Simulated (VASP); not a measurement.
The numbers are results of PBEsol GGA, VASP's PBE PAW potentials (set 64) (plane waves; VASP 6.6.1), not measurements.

A VASP calculation is set up with these files.

### KPOINTS
```
Automatic mesh
0
Gamma
6 6 6
0 0 0
```

INCAR:
```
SYSTEM = Mg2Ge
PREC = Accurate
ENCUT = 480
EDIFF = 1E-7
NELM = 100
ALGO = Normal
LREAL = .FALSE.
LASPH = .TRUE.
ISMEAR = 0
SIGMA = 0.05
GGA = PS
LMAXMIX = 4
LWAVE = .FALSE.
LCHARG = .FALSE.
ISIF = 2
IBRION = 2
NSW = 30
EDIFFG = -0.01
```

**POSCAR**
```
Mg2Ge
1
    0.0000000000     3.3049819872     3.1778672954
    3.1778672954     0.0000000000     3.1778672954
    3.1778672954     3.3049819872     0.0000000000
Mg Ge
2 1
Direct
  0.2500000000   0.2500000000   0.2500000000
  0.7500000000   0.7500000000   0.7500000000
  0.0000000000   0.0000000000   0.0000000000
```

POTCAR, in this order: Mg Ge_d (PBE.64 set). Program: vasp_std.

Output

**OSZICAR**
```
       N       E                     dE             d eps       ncg     rms          rms(c)
DAV:   1     0.787240347654E+02    0.78724E+02   -0.87984E+03   820   0.218E+03
DAV:   2     0.207213634863E+00   -0.78517E+02   -0.75353E+02   805   0.419E+02
DAV:   3    -0.943523222966E+01   -0.96424E+01   -0.94834E+01   960   0.983E+01
DAV:   4    -0.971806472065E+01   -0.28283E+00   -0.28271E+00   900   0.176E+01
DAV:   5    -0.972489588690E+01   -0.68312E-02   -0.68310E-02  1017   0.298E+00    0.327E+00
DAV:   6    -0.928154509875E+01    0.44335E+00   -0.60160E-01   955   0.388E+00    0.167E+00
DAV:   7    -0.918869733030E+01    0.92848E-01   -0.30042E-01   960   0.392E+00    0.513E-01
DAV:   8    -0.918701447307E+01    0.16829E-02   -0.19044E-02   960   0.230E+00    0.112E-01
DAV:   9    -0.918659692131E+01    0.41755E-03   -0.24828E-03   960   0.804E-01    0.405E-02
DAV:  10    -0.918655238444E+01    0.44537E-04   -0.26789E-04   890   0.119E-01    0.957E-03
DAV:  11    -0.918655647184E+01   -0.40874E-05   -0.21889E-05   975   0.524E-02    0.862E-03
DAV:  12    -0.918655369684E+01    0.27750E-05   -0.13349E-05   980   0.302E-02    0.911E-04
DAV:  13    -0.918655366702E+01    0.29817E-07   -0.59599E-07   860   0.548E-03
   1 F= -.91865537E+01 E0= -.91862936E+01  d E =-.918655E+01
```

File OUTCAR:
```
------------------------ aborting loop because EDIFF is reached ----------------------------------------
  FORCE on cell =-STRESS in cart. coord.  units (eV):
  Direction    XX          YY          ZZ          XY          YZ          ZX
  --------------------------------------------------------------------------------------
  Total       -0.3464571     -1.7369200     -0.3464571     -0.0000000      0.0000000      0.0000000
  in kB       -8.3155203    -41.6888378     -8.3155203     -0.0000000      0.0000000      0.0000000
  external PRESSURE =     -19.4399595 kB  Pullay stress =       0.0000000 kB
  volume of cell :       66.75
      direct lattice vectors                 reciprocal lattice vectors
     0.000000000  3.304981987  3.177867295    -0.157338225  0.151286755  0.157338225
     3.177867295  0.000000000  3.177867295     0.157338225 -0.151286755  0.157338225
     3.177867295  3.304981987  0.000000000     0.157338225  0.151286755 -0.157338225
  FREE ENERGIE OF THE ION-ELECTRON SYSTEM (eV)
  ---------------------------------------------------
  free  energy   TOTEN  =        -9.1865536670 eV

  energy  without entropy=       -9.1860335931  energy(sigma->0) =       -9.18629363

 reached required accuracy - stopping structural energy minimisation
```
(Selected blocks of OUTCAR.)

OUTCAR:
```
 val. band max:        3.3455857164   @ k =   0.5000   0.5000   0.0000

 cond. band min:       3.3522690897   @ k =   0.0000   0.0000   0.0000


 Fermi energy:         3.3489291419

 k-point     1 :       0.0000    0.0000    0.0000
  band No.  band energies     occupation
      1     -20.3597      2.00000
      2     -20.3597      2.00000
      3     -20.3532      2.00000
      4     -20.3442      2.00000
      5     -20.3365      2.00000
      6      -6.3532      2.00000
      7       3.1683      2.00000
      8       3.3523      0.92474
      9       3.3523      0.92457
     10       4.1156      0.00000
     11       5.9829      0.00000
     12       5.9829      0.00000
     13       6.2121      0.00000

 k-point     2 :       0.1667    0.0000    0.0000
  band No.  band energies     occupation
      1     -20.3596      2.00000
      2     -20.3595      2.00000
      3     -20.3531      2.00000
      4     -20.3442      2.00000
      5     -20.3366      2.00000
      6      -6.1325      2.00000
      7       1.3650      2.00000
      8       2.9604      2.00000
      9       3.1251      2.00000
     10       4.7540      0.00000
     11       6.4175      0.00000
     12       6.4555      0.00000
     13       6.9408      0.00000

 k-point     3 :       0.3333    0.0000    0.0000
  band No.  band energies     occupation
      1     -20.3595      2.00000
      2     -20.3590      2.00000
      3     -20.3526      2.00000
      4     -20.3440      2.00000
      5     -20.3365      2.00000
      6      -5.5677      2.00000
      7      -0.5972      2.00000
      8       2.5777      2.00000
      9       2.8170      2.00000
     10       4.3219      0.00000
     11       6.1921      0.00000
     12       6.3867      0.00000
     13       8.2610      0.00000

 k-point     4 :       0.5000    0.0000    0.0000
  band No.  band energies     occupation
      1     -20.3594      2.00000
      2     -20.3588      2.00000
      3     -20.3524      2.00000
...
```

The compound is Mg2Ge in the antifluorite structure. This cell was strained or had an atom moved on purpose.
